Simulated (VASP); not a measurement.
VASP runs on CdPt3 (space group Cmmm) share one base input (PBEsol GGA, plane waves, VASP's PBE PAW potentials (set 64)) and change the settings named in each case.

### INCAR
```
NELM=100   # most electronic steps
EDIFF=1E-6
SIGMA=0.05
LWAVE=.FALSE.
LREAL=.FALSE.   # projection in real space or not
LCHARG=.FALSE.
GGA=PS   # PBEsol
LASPH=.TRUE.
LMAXMIX=6
ENCUT=300   # plane-wave cut-off (eV)
PREC=Accurate
SYSTEM=CdPt3
ALGO=Normal   # blocked Davidson
ISMEAR=-1   # Fermi-Dirac
ISIF=2
```

### POSCAR
```
CdPt3
1
    2.8857250000    -3.9310100000     0.0000000000
    2.8857250000     3.9310100000     0.0000000000
    0.0000000000     0.0000000000     2.8346900000
Cd Pt
1 3
Direct
  0.0000000000   0.0000000000   0.0000000000
  0.5000000000   0.5000000000   0.0000000000
  0.0000000000   0.5000000000   0.5000000000
  0.5000000000   0.0000000000   0.5000000000
```

**KPOINTS**
```
Automatic mesh
0
Gamma
5 5 8
0 0 0
```

POTCAR, in this order: Cd Pt (PBE.64 set). Program: vasp_std.

| change | E(σ→0) (eV/atom) | pressure (GPa) | −TS (eV) |
|---|---|---|---|
| base run | -5.7144 | -5.39 | -0.0179 |
| GGA removed, POTCAR Cd Pt (LDA.64 set) | ___ | ___ | ___ |
| GGA_COMPAT = .FALSE., LNONCOLLINEAR = .TRUE., LSORBIT = .TRUE., MAGMOM = 0.0 0.0 0.0 0.0 0.0 0.0 0.0 0.0 0.0 0.0 0.0 0.0, program vasp_ncl | ___ | ___ | ___ |
| KPOINTS 1×1×1 Γ-centred mesh | -4.8552 | 3.32 | -0.1998 |

**Question.** Fill in the missing entries.

**Answer.** 
- GGA_COMPAT = .FALSE., LNONCOLLINEAR = .TRUE., LSORBIT = .TRUE., MAGMOM = 0.0 0.0 0.0 0.0 0.0 0.0 0.0 0.0 0.0 0.0 0.0 0.0, program vasp_ncl, E(σ→0) (eV/atom): -5.9900
- GGA_COMPAT = .FALSE., LNONCOLLINEAR = .TRUE., LSORBIT = .TRUE., MAGMOM = 0.0 0.0 0.0 0.0 0.0 0.0 0.0 0.0 0.0 0.0 0.0 0.0, program vasp_ncl, pressure (GPa): -5.12
- GGA_COMPAT = .FALSE., LNONCOLLINEAR = .TRUE., LSORBIT = .TRUE., MAGMOM = 0.0 0.0 0.0 0.0 0.0 0.0 0.0 0.0 0.0 0.0 0.0 0.0, program vasp_ncl, −TS (eV): -0.0242
- GGA removed, POTCAR Cd Pt (LDA.64 set), E(σ→0) (eV/atom): -6.1984
- GGA removed, POTCAR Cd Pt (LDA.64 set), pressure (GPa): -9.63
- GGA removed, POTCAR Cd Pt (LDA.64 set), −TS (eV): -0.0183

Energies of different potentials or functionals have different zeros.

The structure comes from a computed database's CdPt3 entry (Cmmm); how it stands against other phases isn't given here. The cell was not relaxed at this level.
